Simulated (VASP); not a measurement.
# TiS (relaxed from the zinc blende structure, space group F-43m): computed properties

Level of theory: PBEsol GGA, VASP's PBE PAW potentials (set 64) (plane waves; VASP).

```json
{
  "space_group": "F-43m (216)",
  "cell": "a = 5.3737 Å, b = 5.3737 Å, c = 5.3737 Å, α = 90.00°, β = 90.00°, γ = 90.00°",
  "volume_per_atom": "19.40 Å³/atom",
  "band gap (over mesh and band path)": "none (metal, semimetal or under 0.01 eV)",
  "density": "3.42 g/cm³"
}
```

```cif
data_S4Ti4
_chemical_formula_sum 'Ti4 S4'
_space_group_name_H-M_alt 'F-43m'
_space_group_IT_number 216
_space_group_name_Hall 'F -4 2 3'
_cell_length_a 5.37366
_cell_length_b 5.37366
_cell_length_c 5.37366
_cell_angle_alpha 90.000
_cell_angle_beta 90.000
_cell_angle_gamma 90.000
loop_
_atom_site_label
_atom_site_type_symbol
_atom_site_symmetry_multiplicity
_atom_site_Wyckoff_symbol
_atom_site_fract_x
_atom_site_fract_y
_atom_site_fract_z
_atom_site_occupancy
Ti1 Ti 4 a 0.00000 0.00000 0.00000 1
S1 S 4 d 0.75000 0.75000 0.75000 1
```
(The calculation used a cell of 2 atoms; values per cell refer to that cell.)

The structure was generated: TiS was put into the zinc blende type (F-43m), which need not be its known phase. It was relaxed first, which changed the volume by -32 %. Symmetry was kept, so distortions that lower it aren't found. No magnetic moments were set, so a magnetic state of the open Ti d shell, which could change the volume and the gap, isn't ruled out.
